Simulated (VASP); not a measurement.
Computed with LDA (Ceperley-Alder, Perdew-Zunger), VASP's LDA PAW potentials (set 64) (plane waves; VASP).

The input files of a VASP run:

File KPOINTS:
```
Automatic mesh
0
G
6 6 6
0 0 0
```

INCAR:
```
SYSTEM = Ag2O
PREC = Accurate
ENCUT = 520
EDIFF = 1E-7
NELM = 100
ALGO = Normal
LREAL = .FALSE.
LASPH = .TRUE.
ISMEAR = -5
LMAXMIX = 4
LWAVE = .FALSE.
LCHARG = .TRUE.
LORBIT = 11
NEDOS = 601
ISIF = 2
LEFG = .TRUE.
```

File POSCAR:
```
Ag2O
1
    4.6397837844     0.0000000000     0.0000000000
    0.0000000000     4.6397837844     0.0000000000
    0.0000000000     0.0000000000     4.6397837844
Ag O
4 2
Direct
  0.7500000000   0.2500000000   0.7500000000
  0.2500000000   0.7500000000   0.7500000000
  0.7500000000   0.7500000000   0.2500000000
  0.2500000000   0.2500000000   0.2500000000
  0.0000000000   0.0000000000   0.0000000000
  0.5000000000   0.5000000000   0.5000000000
```

POTCAR, in this order: Ag O (LDA.64 set). Program: vasp_std.

What VASP printed:

File OSZICAR:
```
       N       E                     dE             d eps       ncg     rms          rms(c)
DAV:   1     0.399374124879E+03    0.39937E+03   -0.29322E+04  1320   0.166E+03
DAV:   2    -0.665529190513E+01   -0.40603E+03   -0.39451E+03  1467   0.371E+02
DAV:   3    -0.303155367582E+02   -0.23660E+02   -0.23417E+02  1541   0.885E+01
DAV:   4    -0.306512357575E+02   -0.33570E+00   -0.33461E+00  1394   0.109E+01
DAV:   5    -0.306540647730E+02   -0.28290E-02   -0.28264E-02  1534   0.101E+00    0.245E+01
DAV:   6    -0.269861038034E+02    0.36680E+01   -0.23420E+01  1612   0.374E+01    0.143E+01
DAV:   7    -0.267241878790E+02    0.26192E+00   -0.21921E+00  1430   0.124E+01    0.102E+01
DAV:   8    -0.267955191084E+02   -0.71331E-01   -0.13499E+00  1409   0.617E+00    0.401E+00
DAV:   9    -0.266837625601E+02    0.11176E+00   -0.33627E-01  1645   0.368E+00    0.104E+00
DAV:  10    -0.266812992015E+02    0.24634E-02   -0.40661E-02  1360   0.114E+00    0.179E-01
DAV:  11    -0.266813277980E+02   -0.28596E-04   -0.43216E-04  1530   0.131E-01    0.149E-01
DAV:  12    -0.266813056637E+02    0.22134E-04   -0.66656E-05  1402   0.586E-02    0.582E-02
DAV:  13    -0.266812830828E+02    0.22581E-04   -0.10187E-04  1847   0.741E-02    0.108E-02
DAV:  14    -0.266812836661E+02   -0.58327E-06   -0.77122E-06  1335   0.184E-02    0.892E-03
DAV:  15    -0.266812835205E+02    0.14554E-06   -0.87280E-07  1270   0.516E-03    0.251E-03
DAV:  16    -0.266812835203E+02    0.21100E-09   -0.15900E-08   694   0.122E-03
   1 F= -.26681284E+02 E0= -.26681284E+02  d E =0.000000E+00
```

### OUTCAR
```
------------------------ aborting loop because EDIFF is reached ----------------------------------------
  FORCE on cell =-STRESS in cart. coord.  units (eV):
  Direction    XX          YY          ZZ          XY          YZ          ZX
  --------------------------------------------------------------------------------------
  Total       -0.0477176     -0.0477176     -0.0477176     -0.0000000     -0.0000000     -0.0000000
  in kB       -0.7654130     -0.7654130     -0.7654130     -0.0000000     -0.0000000     -0.0000000
  external PRESSURE =      -0.7654130 kB  Pullay stress =       0.0000000 kB
  volume of cell :       99.88
      direct lattice vectors                 reciprocal lattice vectors
     4.639783784  0.000000000  0.000000000     0.215527285  0.000000000  0.000000000
     0.000000000  4.639783784  0.000000000     0.000000000  0.215527285  0.000000000
     0.000000000  0.000000000  4.639783784     0.000000000  0.000000000  0.215527285
  FREE ENERGIE OF THE ION-ELECTRON SYSTEM (eV)
  ---------------------------------------------------
  free  energy   TOTEN  =       -26.6812835203 eV

  energy  without entropy=      -26.6812835203  energy(sigma->0) =      -26.68128352

 total charge

# of ion       s       p       d       tot
------------------------------------------
    1        0.427   0.284   9.172   9.883
    2        0.427   0.284   9.172   9.883
    3        0.427   0.284   9.172   9.883
    4        0.427   0.284   9.172   9.883
    5        1.532   3.422   0.000   4.954
    6        1.532   3.422   0.000   4.954
--------------------------------------------------
tot          4.770   7.981  36.688  49.439

 Electric field gradients after diagonalization (V/A^2)
 (convention: |V_zz| > |V_xx| > |V_yy|)
----------------------------------------------------------------------
 ion       V_xx      V_yy      V_zz     asymmetry (V_yy - V_xx)/ V_zz
----------------------------------------------------------------------
   1     103.442   103.442  -206.884       0.000
   2     103.442   103.442  -206.884       0.000
   3     103.442   103.442  -206.884       0.000
   4     103.442   103.442  -206.884       0.000
   5       0.000    -0.000     0.000      -0.664
   6       0.000    -0.000     0.000      -0.357
```
(Selected blocks of OUTCAR.)

The compound is Ag2O in the cuprite structure. It was relaxed first, which changed the volume by -6 %.
